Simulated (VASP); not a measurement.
Method: revPBE GGA, VASP's PBE PAW potentials (set 64) (plane waves; VASP 6.6.1).

VASP ran on this input.

File KPOINTS:
```
Automatic mesh
0
Gamma
11 11 7
0 0 0
```

### POSCAR
```
Dy
1
    1.8528019817    -3.2091469536     0.0000000000
    1.8528019817     3.2091469536     0.0000000000
    0.0000000000     0.0000000000     5.7117187491
Dy
2
Direct
  0.3333330000   0.6666670000   0.2500000000
  0.6666670000   0.3333330000   0.7500000000
```

INCAR:
```
SYSTEM = Dy
PREC = Accurate
ENCUT = 520
EDIFF = 1E-7
NELM = 100
ALGO = Normal
LREAL = .FALSE.
LASPH = .TRUE.
ISMEAR = 1
SIGMA = 0.1
GGA = RE
LMAXMIX = 6
LWAVE = .FALSE.
LCHARG = .FALSE.
ISIF = 4
IBRION = 2
NSW = 30
EDIFFG = -0.01
```

POTCAR, in this order: Dy_3 (PBE.64 set). Program: vasp_std.

Output

### OSZICAR
```
       N       E                     dE             d eps       ncg     rms          rms(c)
DAV:   1     0.508696939278E+02    0.50870E+02   -0.88752E+03  1664   0.124E+03
DAV:   2    -0.508725125032E+01   -0.55957E+02   -0.54894E+02  1684   0.312E+02
DAV:   3    -0.835109873846E+01   -0.32638E+01   -0.30157E+01  2325   0.410E+01
DAV:   4    -0.848433489519E+01   -0.13324E+00   -0.13141E+00  2219   0.872E+00
DAV:   5    -0.848895143991E+01   -0.46165E-02   -0.44507E-02  2361   0.113E+00    0.232E+01
DAV:   6    -0.848863089691E+01    0.32054E-03   -0.28379E-02  2559   0.157E+00    0.139E+01
DAV:   7    -0.849768442799E+01   -0.90535E-02   -0.52320E-02  2516   0.217E+00    0.248E-01
DAV:   8    -0.849744265576E+01    0.24177E-03   -0.28326E-03  2104   0.447E-01    0.603E-02
DAV:   9    -0.849747265280E+01   -0.29997E-04   -0.22828E-04  2264   0.140E-01    0.343E-02
DAV:  10    -0.849746517874E+01    0.74741E-05   -0.43780E-05  2273   0.520E-02    0.484E-02
DAV:  11    -0.849746670517E+01   -0.15264E-05   -0.62268E-06  1994   0.206E-02    0.132E-03
DAV:  12    -0.849746698897E+01   -0.28380E-06   -0.46739E-07  2175   0.655E-03    0.330E-03
DAV:  13    -0.849746684839E+01    0.14058E-06   -0.48909E-08  1242   0.196E-03    0.207E-04
DAV:  14    -0.849746685192E+01   -0.35348E-08   -0.80024E-09  1262   0.103E-03
   1 F= -.84974669E+01 E0= -.84968319E+01  d E =-.849747E+01
       N       E                     dE             d eps       ncg     rms          rms(c)
DAV:   1    -0.849892906099E+01   -0.14622E-02   -0.54464E-02  1664   0.177E+00    0.158E-01
DAV:   2    -0.849827032628E+01    0.65873E-03   -0.11242E-03  2194   0.353E-01    0.876E-02
DAV:   3    -0.849794510667E+01    0.32522E-03   -0.37956E-04  2105   0.165E-01    0.407E-02
DAV:   4    -0.849794845353E+01   -0.33469E-05   -0.79586E-05  2422   0.684E-02    0.227E-02
DAV:   5    -0.849794876693E+01   -0.31340E-06   -0.18121E-06  2226   0.107E-02    0.923E-03
DAV:   6    -0.849794858056E+01    0.18638E-06   -0.29630E-07  1993   0.470E-03    0.158E-03
DAV:   7    -0.849794854687E+01    0.33691E-07   -0.32467E-08  1032   0.190E-03
   2 F= -.84979485E+01 E0= -.84973637E+01  d E =-.481695E-03
       N       E                     dE             d eps       ncg     rms          rms(c)
DAV:   1    -0.849856833973E+01   -0.61976E-03   -0.28414E-02  1664   0.128E+00    0.113E-01
DAV:   2    -0.849822291223E+01    0.34543E-03   -0.58747E-04  2189   0.256E-01    0.636E-02
DAV:   3    -0.849805248108E+01    0.17043E-03   -0.19903E-04  2107   0.120E-01    0.301E-02
DAV:   4    -0.849805433044E+01   -0.18494E-05   -0.41966E-05  2395   0.497E-02    0.166E-02
DAV:   5    -0.849805447272E+01   -0.14228E-06   -0.93592E-07  2152   0.765E-03    0.689E-03
DAV:   6    -0.849805434262E+01    0.13009E-06   -0.15848E-07  1645   0.348E-03    0.115E-03
DAV:   7    -0.849805431913E+01    0.23490E-07   -0.21087E-08  1002   0.156E-03
   3 F= -.84980543E+01 E0= -.84974882E+01  d E =-.587467E-03
```

OUTCAR:
```
------------------------ aborting loop because EDIFF is reached ----------------------------------------
  FORCE on cell =-STRESS in cart. coord.  units (eV):
  Direction    XX          YY          ZZ          XY          YZ          ZX
  --------------------------------------------------------------------------------------
  Total       -0.4545551     -0.4545551     -0.4522614      0.0000000      0.0000000      0.0000000
  in kB      -10.7221464    -10.7221451    -10.6680408      0.0000000      0.0000000      0.0000000
  external PRESSURE =     -10.7041108 kB  Pullay stress =       0.0000000 kB
  volume of cell :       67.92
      direct lattice vectors                 reciprocal lattice vectors
     1.847542822 -3.200037832  0.000000000     0.270629722 -0.156248153 -0.000000000
     1.847542822  3.200037832  0.000000000     0.270629722  0.156248153  0.000000000
     0.000000000 -0.000000000  5.744282626     0.000000000  0.000000000  0.174086142
 POSITION                                       TOTAL-FORCE (eV/Angst)
 -----------------------------------------------------------------------------------
      1.84754      1.06668      1.43607        -0.000000     -0.000000      0.000000
      1.84754     -1.06668      4.30821         0.000000      0.000000      0.000000
 -----------------------------------------------------------------------------------
    total drift:                                0.000000      0.000108     -0.000011
  FREE ENERGIE OF THE ION-ELECTRON SYSTEM (eV)
  ---------------------------------------------------
  free  energy   TOTEN  =        -8.4980543191 eV

  energy  without entropy=       -8.4963559944  energy(sigma->0) =       -8.49748821

 reached required accuracy - stopping structural energy minimisation
```
(Selected blocks of OUTCAR.)

CONTCAR:
```
Dy
   1.00000000000000
     1.8475428221410659   -3.2000378318723839    0.0000000000000000
     1.8475428221410659    3.2000378318723839    0.0000000000000000
     0.0000000000000000   -0.0000000000000000    5.7442826262996434
  Dy
     2
Direct
     0.3333330000000032    0.6666669999999968    0.2500000000000000
     0.6666669999999968    0.3333330000000032    0.7500000000000000
```

### OUTCAR
```
 val. band max:        2.8446943769   @ k =   0.1818   0.1818   0.1429

 cond. band min:       2.8697765571   @ k =   0.2727   0.2727   0.2857


 Fermi energy:         2.8620948571

 k-point     1 :       0.0000    0.0000    0.0000
  band No.  band energies     occupation
      1     -20.8919      2.00000
      2     -20.4498      2.00000
      3     -20.4498      2.00000
      4     -20.3590      2.00000
      5     -20.3590      2.00000
      6     -20.3121      2.00000
      7      -2.1068      2.00000
      8       0.8464      2.00000
      9       3.9118     -0.00000
     10       4.6282     -0.00000
     11       4.6282     -0.00000
     12       5.0346      0.00000
     13       5.2872      0.00000

 k-point     2 :       0.0909    0.0000    0.0000
  band No.  band energies     occupation
      1     -20.8780      2.00000
      2     -20.4768      2.00000
      3     -20.4593      2.00000
      4     -20.3877      2.00000
      5     -20.3624      2.00000
      6     -20.3191      2.00000
      7      -1.9271      2.00000
      8       1.0200      2.00000
      9       3.7150     -0.00000
     10       4.2167     -0.00000
     11       4.7988     -0.00000
     12       5.0735      0.00000
     13       5.3402      0.00000

 k-point     3 :       0.1818    0.0000    0.0000
  band No.  band energies     occupation
      1     -20.8385      2.00000
      2     -20.5495      2.00000
      3     -20.4838      2.00000
      4     -20.4628      2.00000
      5     -20.3724      2.00000
      6     -20.3401      2.00000
      7      -1.4154      2.00000
      8       1.4738      2.00000
      9       3.2422     -0.00000
     10       3.6038     -0.00000
     11       4.6322     -0.00000
     12       5.0737      0.00000
     13       5.1530      0.00000

 k-point     4 :       0.2727    0.0000    0.0000
  band No.  band energies     occupation
      1     -20.7800      2.00000
      2     -20.6452      2.00000
      3     -20.5568      2.00000
...
```

The 4f electrons are frozen in the core of the lanthanide potential, so 4f levels and their magnetism are missing. Dy is a metal: the small distance between the printed band edges comes from the finite k-mesh and is no gap.

The crystal is elemental Dy in the hcp structure. This cell is one point of a volume scan, at 1.03 of the reference volume. Symmetry was kept, so distortions that lower it aren't found.
